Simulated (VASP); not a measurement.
Crystal: HfTeSe.

```
Hf Te Se
1.0
     4.03607    0.00000    0.00000
     0.00000    5.10665    0.00000
     0.00000    0.00000    9.09729
Hf Te Se
2 2 2
Cartesian
  2.0180 2.5533 7.9878
  0.0000 0.0000 1.1094
  0.0000 2.5533 5.8786
  2.0180 0.0000 3.2187
  2.0180 0.0000 8.5198
  0.0000 2.5533 0.5775
```

The cell was built by a generator and needn't be a form met in nature.

- Program: VASP 6.6.1
- Task: relaxation of cell and atoms
- Functional: PBE
- Potentials or basis: VASP PAW PBE potentials, release 64 (Hf_pv, Te, Se)
- Cutoff: 520 eV
- k mesh: 4 × 3 × 2
- Occupations: gaussian, width 0.15 eV
- Spin: no spin polarisation

At the start: pressure 2.3 GPa; volume 31.25 Å³/atom.

Problem. Where does the relaxation end?

Solution. Over 7 steps the energy falls by 140.9 meV/atom and the volume is 32.33 Å³/atom (+3.5 %); space group Pmmn (No. 59, to 0.05 Å).

Step by step:
```
step  energy change (eV)  largest force (eV/Å)  pressure (GPa)  volume (Å³)
   1              0.0000                2.4405            2.29       187.50
   2             -0.6867                0.6198           -1.37       199.68
   3             -0.6911                0.5343           -1.36       200.51
   4             -0.8094                0.3519            0.50       193.97
   5             -0.8097                0.3858            0.56       193.64
   6             -0.8351                0.2043           -0.27       194.13
   7             -0.8452                0.0764           -0.02       193.98
```

Final structure:
```
Hf Te Se
1.0
     3.92072    0.00000    0.00000
     0.00000    5.25743    0.00000
     0.00000    0.00000    9.41071
Hf Te Se
2 2 2
Cartesian
  1.9604 2.6287 8.0900
  0.0000 0.0000 1.3207
  0.0000 2.6287 6.1402
  1.9604 0.0000 3.2705
  1.9604 0.0000 8.6877
  0.0000 2.6287 0.7230
```

Caveat: this functional lacks dispersion, which binds the layers, so the pressure and a relaxed spacing across them are unreliable.

Cost: the PBE cell relaxation behind this (6 atoms in its input) took 48 s of wall time on 2 MPI ranks of AMD EPYC 9R45 (Zen 5). Launch command: `mpirun -np 2 vasp_std > vasp.out`. The host was shared with other jobs.
